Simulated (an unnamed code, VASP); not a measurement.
# Cross-check of H4C3 (C wire along [100], 9 atoms a period, H-terminated) between VASP and the unnamed code

One calculation is typed for both programs; each brings its own data sets. How far apart do they land? The cell is taken from a series of runs on this material, whose earlier steps may have relaxed, scaled, displaced or heated it; both programs get it as it stands.

Method: plane waves, with VASP 6.6.1 beside it; PBE, LDA and PBEsol, in the unnamed code.

### Step 1. Set-up

The cell holds 21 atoms: 9 C and 12 H. Its edges and angles: a = 11.663 Å, b = 11.663 Å, c = 3.741 Å, α = 90.0°, β = 90.0°, γ = 90.0°. Vacuum lies along a and b. The structure's axis is c.

### Step 2. The unnamed code: single point, PBE

The unnamed code runs on its default PAW (the set named soft_2) files.

With cell and atoms fixed, the geometry can't cause a difference; cores, projectors, grids and the points listed under the comparison can.

Input file input.yaml:

```yaml
crystal:
  lattice:
    - [11.663, 0.0, 0.0]
    - [0.0, 11.663, 0.0]
    - [0.0, 0.0, 3.7408124038]
  atoms:
    - { symbol: C, position: [0.500011344, 0.500011344, 0.0] }
    - { symbol: H, position: [0.368543198, 0.368543198, 0.099185732] }
    - { symbol: H, position: [0.631479489, 0.631479489, 0.099185732] }
    - { symbol: C, position: [0.424829949, 0.424829949, 0.256122024] }
    - { symbol: C, position: [0.575192739, 0.575192739, 0.256122024] }
    - { symbol: H, position: [0.292544684, 0.555362472, 0.341322781] }
    - { symbol: H, position: [0.444660215, 0.707478003, 0.341322781] }
    - { symbol: H, position: [0.555362472, 0.292544684, 0.341322781] }
    - { symbol: H, position: [0.707478003, 0.444660215, 0.341322781] }
    - { symbol: C, position: [0.349518788, 0.500011344, 0.5] }
    - { symbol: C, position: [0.500011344, 0.349518788, 0.5] }
    - { symbol: C, position: [0.500011344, 0.6505039, 0.5] }
    - { symbol: C, position: [0.6505039, 0.500011344, 0.5] }
    - { symbol: H, position: [0.292544684, 0.444660215, 0.658677219] }
    - { symbol: H, position: [0.444660215, 0.292544684, 0.658677219] }
    - { symbol: H, position: [0.555362472, 0.707478003, 0.658677219] }
    - { symbol: H, position: [0.707478003, 0.555362472, 0.658677219] }
    - { symbol: C, position: [0.424829949, 0.575192739, 0.743877976] }
    - { symbol: C, position: [0.575192739, 0.424829949, 0.743877976] }
    - { symbol: H, position: [0.368543198, 0.631479489, 0.900814268] }
    - { symbol: H, position: [0.631479489, 0.368543198, 0.900814268] }
kpoints:
  mp_grid: { grid: [1, 1, 22] }
  band_path: { path: ["Γ", Z], npoints: 50 }
scf:
  occupations: { method: fermi_dirac, width: 0.05 }
hamiltonian:
  xc: pbe
output:
  transmission:
    e_range: [-2, 2]
    de: 0.035
    kmesh: [1, 1]
    reduced_basis: true
    leads: [[0, 0]]
  dos: { e_range: [-5, 4] }
  write_potential: true
  write_density: true
  volumetric_format: npy
  elf: true
```

Command:

```console
dft run input.yaml --threads 8 --pin off --max-ram 16384MiB --backend cpu --events-out ev --progress --plain --runs-dir out
```

Numbers of over 12 decimals in the logs are rounded to 6 here.

Log:

```text
Engine: dft, x86_64-unknown-linux-gnu
Pseudopotentials: kind: paw
Pseudopotential: C, paw, valence charge 4, recommended cutoff 420 eV (normal), C.paw
Pseudopotential: H, paw, valence charge 1, recommended cutoff 420 eV (normal), H.paw
Functional definition: PBE
  parameter kappa = 0.804
  parameter beta = 0.066725
  exchange = pbe_x(kappa = kappa, mu = beta*pi^2/3)
  correlation = pbe_c(beta = beta)
Crystal: 21 atoms, lattice volume = 508.846 Å³
Basis set: ecut = 420 eV, 10021 PW (Γ)
Bands: 45, of which v1, the nominal top of the filled ones, is band 24 counted from 1 (23 counted from 0)
Symmetry: 8 space group operations
Space group: P-42m (ITA 111), of the structure as read, at distance tolerance 8.0e-5 Å
k-points: 12 of 22
Non-local potential: C, projectors of the file, l = 0: 2, l = 1: 2, l = 2: 1
Non-local potential: H, projectors of the file, l = 0: 2, l = 1: 1
PAW form: soft (Blöchl's): semilocal exchange-correlation on the pseudo side does not see the compensation charge
PAW one-centre angular grid: C, 110 points (default); XC on 64 Gauss nodes
PAW one-centre angular grid: H, 110 points (default); XC on 64 Gauss nodes
Initial density: superposition of atomic densities (neutral atoms: chi_scale 0, normalization atom), corrected by the library's trained network
Initial wavefunctions: pseudopotential atomic-orbital guess
Functional: x = pbe(κ = 0.804, μ = 0.219515), c = pbe(β = 0.066725)
SCF iter   1: F=—  HF=-2451.099812 eV  |F-HF|=—  |Δ(HF+E_count)|=         —  Δρ=3.10e-3  dr2=1.06e-1  ethr=1.77e-3  ⟨swp⟩=7.6  Hψ=2912  notcnv=0  defer=85
preconditioner: auto → Resta (q_TF=auto, 1.841 Å⁻¹)  ε∞=1.6  [insulator: Δε(μ)=4.508 eV  Ē_g=14.263 eV  σ=0.050 eV  W_gap=1.00  n_scr=46 (ndim 8)  ℏωp=11.4 eV  f_vac=0.678  D(μ)=0.00/eV (n_scr^D=0)  ε∞_Penn≈1.6  vacuum switching on, ρ_ref=1.5e-2 e/Å³]
SCF iter   2: F=—  HF=-2451.078710 eV  |F-HF|=—  |Δ(HF+E_count)|=   2.11e-2  Δρ=1.79e-3  dr2=1.99e-2  ethr=2.21e-4  ⟨swp⟩=2.8  Hψ=882  notcnv=0  defer=181
SCF iter   3: F=—  HF=-2451.078696 eV  |F-HF|=—  |Δ(HF+E_count)|=   1.41e-5  Δρ=5.63e-4  dr2=2.76e-3  ethr=4.15e-5  ⟨swp⟩=2.0  Hψ=633  notcnv=0  defer=181
SCF iter   4: F=—  HF=-2451.079006 eV  |F-HF|=—  |Δ(HF+E_count)|=   3.10e-4  Δρ=1.65e-4  dr2=8.94e-5  ethr=5.76e-6  ⟨swp⟩=2.2  Hψ=669  notcnv=0  defer=181
SCF iter   5: F=—  HF=-2451.078891 eV  |F-HF|=—  |Δ(HF+E_count)|=   1.15e-4  Δρ=5.05e-5  dr2=1.60e-5  ethr=1.86e-7  ⟨swp⟩=2.0  Hψ=806  notcnv=0  defer=181
SCF iter   6: F=—  HF=-2451.078888 eV  |F-HF|=—  |Δ(HF+E_count)|=   3.17e-6  Δρ=1.18e-5  dr2=5.41e-7  ethr=3.33e-8  ⟨swp⟩=2.0  Hψ=635  notcnv=0  defer=181
iter 7 met the thresholds in force, and the SCF goes on: an eigenvalue changes by 12.74 meV, over its tolerance of 10.00 meV (output.eigenvalues, Limitations)
SCF iter   7: F=-2451.078888 eV  HF=-2451.078888 eV  |F-HF|=1.15e-7  |Δ(HF+E_count)|=   9.43e-8  Δρ=3.16e-6  dr2=2.22e-8  ethr=2.08e-10  ⟨swp⟩=16.2  Hψ=3577  notcnv=0
SCF iter   8: F=-2451.078888 eV  HF=-2451.078888 eV  |F-HF|=9.28e-9  |Δ(HF+E_count)|=   1.11e-7  Δρ=8.77e-7  dr2=2.15e-9  ethr=4.62e-11  ⟨swp⟩=5.5  Hψ=2266  notcnv=0
SCF 1 converged in 8 iterations: F = -2451.078888 eV  dr2 = 2.15e-9
  greatest PAW one-centre occupation: 0.651 electrons in one spin orbital (limit 2), on the C atom at site 12 (counted from 0), in its partial waves of l = 0
NSCF: frozen V_eff on 51 k-points
transmission: 5 of 30 steps passed
transmission: 10 of 30 steps passed
[...]
transmission: 30 of 30 steps passed
WARN: The output density's exchange-correlation potential varies sharply where the density is thin. Do not read a vacuum level from v_tot or v_xc, or from such a field of the output density. On a cell that repeats whose density bears no net charge and no dipole along the vacuum's axis use v_es (v_loc + v_h of the components); under efield.dipole_correction with no amplitude use v_es + v_field, which holds any externa [...]
Second SCF, for the conductance: iteration 1, dr2 6.166e-9 eV
Second SCF, for the conductance: iteration 2, dr2 4.859e-9 eV
Second SCF, for the conductance: iteration 3, dr2 9.955e-10 eV
transmission: 5 of 30 steps passed
transmission: 10 of 30 steps passed
[...]
transmission: 30 of 30 steps passed
SCF converged after 8 iterations
an eigenvalue changed by more than its tolerance at an iteration that met the thresholds in force, so the SCF went on 1 time: the last check found none over its tolerance
Free energy (F): -2451.078888 eV
Harris-Foulkes:  -2451.078888 eV  (|F-HF|=9.28e-9)
Internal energy: -2451.078888 eV  (E = F + TS)
E sigma→0 (E₀):  -2451.078888 eV
Fermi energy:    -1.313034 eV
--- Per-component energies (eV) ---
  E_band       = -457.647430
  E_kinetic    = 991.889927
  E_local      = -10614.016446  (includes V_loc(G=0)·N_el)
  E_nonlocal   = 261.233557
  E_hartree    = 4826.423516
  E_xc         = -544.681453
  E_vxc        = -680.553804  (∫ρ·V_xc dr)
  E_paw        = -900.326154  (= ΣΔE_a)
  E_vpaw       = -69.032540  (= ΣTr[D̂ρ^β])
  E_aug_tail   = -0.016487  (compensation charges beyond the density's cutoff)
  E_ewald      = 3528.414651
  E_smearing   = -0.000000  (= −TS)
  E_closure    = 0.000000  (closes the sum)
  Σ components = -2451.078888   (vs F -2451.078888, Δ=0.00e0)
--- Band table (eV; the first three rows and the last of 12) ---
  k-point 0: bands = [... 20 lower, -5.6351, -4.5499, -3.4806, -3.4806, 0.8236, 1.8550, 1.8882, 1.8882, ... 17 higher]
  k-point 1: bands = [... 20 lower, -5.6312, -4.5338, -3.5101, -3.5101, 0.8490, 1.8783, 1.9070, 1.9070, ... 17 higher]
  k-point 2: bands = [... 20 lower, -5.6200, -4.4893, -3.5969, -3.5969, 0.9241, 1.9473, 1.9633, 1.9633, ... 17 higher]
  k-point 11: bands = [... 20 lower, -5.2048, -5.0770, -5.0770, -4.5492, 3.1082, 3.4442, 3.7739, 3.8763, ... 17 higher]
--- Transmission ---
  basis      : 1201 plane waves across, 5 finite elements along
  points     : 1, standing for a mesh of 1 x 1
  filling    : by a second SCF (3 iterations) under fermi_dirac of width 0.025852 eV on a mesh of 1 x 1 x 22, whose Fermi level is -1.320482 eV
  energies   : 115 from -2.000000 to 1.990000 eV about the Fermi level, 0.035000 eV apart; the leads are filled to 0.000000 eV, and channels, transmission and decay are at -0.005000 eV
  crystal 0  : H12C9, at the sites [0, 0], period 3.7408 Å: whole cells are its period
    offset         : up to 0.0000 Å between an atom of the period and one for which it stands
    channels       : 0.000000e0 a spin
    conductance    : none, crystal 0 has no channel at the energies, or these end too early or step too widely for 300 K: set another output.transmission.e_range or a lower de, or, where they end at an eighth of basis.ecutwfc, a higher one
    slowest decay  : 0.5010 /Å at (0.0000, 0.0000)
```

The job ended after 4.7 min (8 threads of Intel Xeon Platinum 8259CL at 2.50GHz (Skylake/Cascade Lake), shared host; peak memory 2.5 GiB).

(Part 1 of 3 ends here.)

[Lines on the potential files, build, host, timing and source positions are cut from VASP's logs without a mark.]

[Logs are printed without paths, hosts, clocks, repeated set-up lines and the standing remarks that a program may print on its own settings, such as how far it seeks lower states.]

[Hosts, paths, dates, database ids (printed as entryN), source tags and the programs' standing remarks are cut or masked in the printed files.]

[VASP runs that did not converge can be left out without a line of their own.]
